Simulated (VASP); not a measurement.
Output of a VASP run:

**OSZICAR**
```
       N       E                     dE             d eps       ncg     rms          rms(c)
DAV:   1     0.803556621242E+02    0.80356E+02   -0.91220E+03   441   0.226E+03
DAV:   2     0.234709692760E+01   -0.78009E+02   -0.75674E+02   426   0.431E+02
DAV:   3    -0.778286168865E+01   -0.10130E+02   -0.10082E+02   516   0.103E+02
DAV:   4    -0.807023814673E+01   -0.28738E+00   -0.28726E+00   476   0.182E+01
DAV:   5    -0.807715613221E+01   -0.69180E-02   -0.69178E-02   554   0.301E+00    0.324E+00
DAV:   6    -0.768933442860E+01    0.38782E+00   -0.57593E-01   501   0.423E+00    0.172E+00
DAV:   7    -0.761718311220E+01    0.72151E-01   -0.29533E-01   526   0.386E+00    0.572E-01
DAV:   8    -0.762072294580E+01   -0.35398E-02   -0.22131E-02   501   0.247E+00    0.130E-01
DAV:   9    -0.762079990948E+01   -0.76964E-04   -0.16891E-03   511   0.771E-01    0.279E-02
DAV:  10    -0.762087596762E+01   -0.76058E-04   -0.11469E-04   456   0.797E-02    0.139E-02
DAV:  11    -0.762089765455E+01   -0.21687E-04   -0.41587E-05   461   0.473E-02    0.335E-03
DAV:  12    -0.762089838438E+01   -0.72983E-06   -0.29119E-06   526   0.167E-02    0.199E-03
DAV:  13    -0.762089778706E+01    0.59732E-06   -0.71282E-07   466   0.822E-03    0.545E-04
DAV:  14    -0.762089769732E+01    0.89740E-07   -0.45028E-08   303   0.184E-03
   1 F= -.76208977E+01 E0= -.76208952E+01  d E =-.507858E-05
```

**OUTCAR**
```
------------------------ aborting loop because EDIFF is reached ----------------------------------------
  FORCE on cell =-STRESS in cart. coord.  units (eV):
  Direction    XX          YY          ZZ          XY          YZ          ZX
  --------------------------------------------------------------------------------------
  Total       -0.5614685     -0.5614685     -0.5614685      0.0000000      0.0000000     -0.0000000
  in kB      -12.8934335    -12.8934335    -12.8934335      0.0000000      0.0000000     -0.0000000
  external PRESSURE =     -12.8934335 kB  Pullay stress =       0.0000000 kB
  volume of cell :       69.77
      direct lattice vectors                 reciprocal lattice vectors
     0.000000000  3.267476465  3.267476465    -0.153023290  0.153023290  0.153023290
     3.267476465  0.000000000  3.267476465     0.153023290 -0.153023290  0.153023290
     3.267476465  3.267476465  0.000000000     0.153023290  0.153023290 -0.153023290
  FREE ENERGIE OF THE ION-ELECTRON SYSTEM (eV)
  ---------------------------------------------------
  free  energy   TOTEN  =        -7.6208976973 eV

  energy  without entropy=       -7.6208926187  energy(sigma->0) =       -7.62089516
```
(Selected blocks of OUTCAR.)

### POSCAR
```
Mg2Ge
1
    0.0000000000     3.2674764646     3.2674764646
    3.2674764646     0.0000000000     3.2674764646
    3.2674764646     3.2674764646     0.0000000000
Mg Ge
2 1
Direct
  0.2500000000   0.2500000000   0.2500000000
  0.7500000000   0.7500000000   0.7500000000
  0.0000000000   0.0000000000   1.0000000000
```

Write an INCAR and KPOINTS that could have produced this output.

Several could match; the one computed here: the input of the run itself, RPBE GGA, plane waves, VASP's PBE PAW potentials (set 64).

KPOINTS:
```
kpoints
0
G
6 6 6
0 0 0
```

### INCAR
```
ALGO = Normal
EDIFF = 1E-7
ENCUT = 520
GGA = RP
ISIF = 2
ISMEAR = 0
LASPH = .TRUE.
LCHARG = .FALSE.
LMAXMIX = 4
LREAL = .FALSE.
LWAVE = .FALSE.
NELM = 100
PREC = Accurate
SIGMA = 0.05
SYSTEM = Mg2Ge
```

POTCAR, in this order: Mg Ge_d (PBE.64 set). Program: vasp_std.

The compound is Mg2Ge in the antifluorite structure. This cell is one point of a volume scan, at 1.03 of the reference volume.
